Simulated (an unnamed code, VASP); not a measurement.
**BTe in VASP and in the unnamed code**

```
B Te
1.0
     3.20124    0.00000    0.00000
    -1.60062    2.77236    0.00000
     0.00000    0.00000    5.23056
B Te
2 2
Direct
  0.00000 0.00000 0.00000
  0.00000 0.00000 0.50000
  0.33333 0.66667 0.25000
  0.66667 0.33333 0.75000
```

The cell comes from a database or a generator and needn't be the stable form of this composition.

Alike in both runs: task relaxation of cell and atoms; functional PBE; k mesh 9 × 9 × 4; occupations gaussian, width 0.1 eV; no spin polarisation.

```csv
,VASP,unnamed code
version,VASP 6.6.1,unnamed code
potentials or method,"VASP PAW PBE potentials, release 64 (B, Te)","scalar-relativistic, plane waves, PAW"
plane-wave cutoff (eV),600,420
valence electrons in the cell,18,38
```

|  | VASP | unnamed code | unnamed code less VASP |
| --- | --- | --- | --- |
| gap on the k mesh at the Fermi level, each at its own relaxed structure (eV) | none | none | - |
| relaxed volume (Å³/atom) | 16.88 | 16.83 | -0.052 |
| relaxed cell length with the largest relative difference (Å) | 3.523 | 3.520 | -0.0038 |
| energy change over the relaxation (meV/atom) | -994 | -991 | +2.9 |

A gap of «none» marks a metal or a gap that the smearing closes. The two sets of potentials don't hold the same shells in valence.

Caveats: the volume moved by over 15 % (VASP). Spin-orbit coupling is left out, which matters for the levels of Te.
